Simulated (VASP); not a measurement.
Data:

```
CELL_PARAMETERS angstrom
      0.00000     3.03558     3.03558
      3.03558     0.00000     3.03558
      3.03558     3.03558     0.00000
ATOMIC_POSITIONS crystal
  As 0.00000 0.00000 0.00000
  Mn 0.50000 0.50000 0.50000
  Mn 0.25000 0.25000 0.25000
  Mn 0.75000 0.75000 0.75000
```
Starting moments (μB, in the order of the record's atoms As Mn Mn Mn): 0.0 4.0 4.0 4.0.

Method: PBE GGA, VASP's PBE PAW potentials (set 64) (plane waves; VASP 6.6.1). Numerical set-up: 300 eV cut-off, 5×5×5 Γ-centred mesh, Gaussian smearing of 0.20 eV, potentials As Mn_pv.

At this cut-off the stress carries a Pulay error, which pulls relaxed volumes low. The moments were started parallel, and other spin orders were not tried in this run.

Question: Predict the cell moment, energy per atom (σ→0), pressure, band gap (on the k-mesh) with the smallest direct gap where there is one.

Answer: 
```json
{
  "band gap (on the k-mesh)": "none (metal, semimetal or under 0.01 eV)",
  "cell_moment": "7.66 μB",
  "energy per atom (σ→0)": "-7.711 eV/atom",
  "pressure": "-11.23 GPa"
}
```

Question: Give the moment on each site (PAW-sphere projection).

Answer: 
```tsv
site	moment (μB)
As1	-0.02
Mn2	1.80
Mn3	2.84
Mn4	2.84
```

The structure was generated: Mn3As was put into an ordered model structure, which need not be its known phase. The cell was not relaxed at this level. The k-mesh is coarse (spacing up to 0.36 per Å, 2π included), so the numbers may not be converged in it.
